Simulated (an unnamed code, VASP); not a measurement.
KS2I in VASP and in the unnamed code

File POSCAR:

```
KS2I
1.0
    3.9217060000      6.2502880000      0.0000000000
    3.9217060000     -6.2502880000      0.0000000000
    2.3784690000      0.0000000000     -5.5227420000
I K S
2 2 4
Direct
    0.9990000000      0.0010000000      0.7500000000
    0.0010000000      0.9990000000      0.2500000000
    0.3500000000      0.6500000000      0.7500000000
    0.6500000000      0.3500000000      0.2500000000
    0.3130000000      0.0830000000      0.8780000000
    0.9170000000      0.6870000000      0.6220000000
    0.6870000000      0.9170000000      0.1220000000
    0.0830000000      0.3130000000      0.3780000000
```

The input INCAR.step1:

```
PREC = Accurate
ENCUT = 520
ISMEAR = -5
SIGMA = 0.1
LREAL = F
LASPH = T
NELM = 60
NBANDS = 38
GGA = PE
ALGO = Normal
EDIFF = 1E-4
LWAVE = T
LCHARG = F
```

Contents of INCAR.step2:

```
PREC = Accurate
ENCUT = 520
EDIFF = 1E-7
ISMEAR = -5
SIGMA = 0.1
LREAL = F
LASPH = T
NELM = 60
ALGO = Normal
ISIF = 2
LWAVE = F
LCHARG = F
METAGGA = R2SCAN
LMIXTAU = T
NBANDS = 38
ISTART = 1
```

KPOINTS

```
regular mesh
0
Gamma
  3 3 3
```

Input for the unnamed code:

```yaml
crystal:
  lattice:
    - [3.921706, 6.250288, 0.0]
    - [3.921706, -6.250288, 0.0]
    - [2.378469, 0.0, -5.522742]
  atoms:
    - { symbol: I, position: [0.999, 0.001, 0.75] }
    - { symbol: I, position: [0.001, 0.999, 0.25] }
    - { symbol: K, position: [0.35, 0.65, 0.75] }
    - { symbol: K, position: [0.65, 0.35, 0.25] }
    - { symbol: S, position: [0.313, 0.083, 0.878] }
    - { symbol: S, position: [0.917, 0.687, 0.622] }
    - { symbol: S, position: [0.687, 0.917, 0.122] }
    - { symbol: S, position: [0.083, 0.313, 0.378] }
  symmetry: { tolerance: 0.0003 }
kpoints:
  mp_grid: { grid: [3, 3, 3], shift: [0, 0, 0] }
magnetization:
  spin_polarized: false
scf:
  occupations: { method: tetrahedron }
hamiltonian:
  pseudopotentials: { kind: paw }
  xc: r2scan
basis:
  ecutwfc: 500
output:
  forces: true
  stress: true
  eigenvalues: true
```

The cell was built by a generator and needn't be a form met in nature.

Alike in both runs: task single point; functional r2SCAN; k mesh 3 × 3 × 3; occupations tetrahedron; no spin polarisation.

|  | VASP | unnamed code |
| --- | --- | --- |
| version | VASP 6.6.1 | unnamed code |
| potentials or method | VASP PAW PBE potentials, release 64 (I, K_sv, S) | PAW plane waves |
| plane-wave cutoff (eV) | 520 | 500 |
| valence electrons in the cell | 56 | 76 |

```tsv
	VASP	unnamed code	unnamed code less VASP
gap on the k mesh at the Fermi level (eV)	0.07	0.07	+0.002
pressure (GPa)	7.1	7.3	+0.15
largest component of the traceless stress (GPa)	5.99	6.01	+0.022
rms of the force components (eV/Å)	1.343	1.350	+0.0071
```

Atom by atom the forces differ by 0.018 eV/Å (rms over components). The functional is the same, so the differences come from potentials, cutoffs and numerics. The two sets of potentials don't hold the same shells in valence. The unnamed code warned: «band_table_not_solved_further».

Caveats: the PAW data sets were made with another functional, which shifts forces and pressure a little (VASP); spin-orbit coupling is left out, which moves the levels of the heavy elements; an odd mesh through Γ misses points on the zone boundary, where band edges often lie. r2SCAN opens gaps a little over a GGA but as a rule still falls short of measured ones.

How long it took:

|  | VASP | unnamed code |
| --- | --- | --- |
| wall time | not given | 28 s |
| run on | 1 core | 1 thread |
| processor | Intel Xeon Platinum 8488C (Sapphire Rapids) | Arm Neoverse V1 |
| launch command | `mpirun -np 1 vasp_std > vasp.out` | `dft run input.yaml --threads 1 --pin off --max-ram 2560MiB --backend cpu --events-out ev --progress --plain --runs-dir out` |

Each time is that of a single run on a shared host, so it is rough. A time includes anything else that the run computed. The unnamed code was a development build.
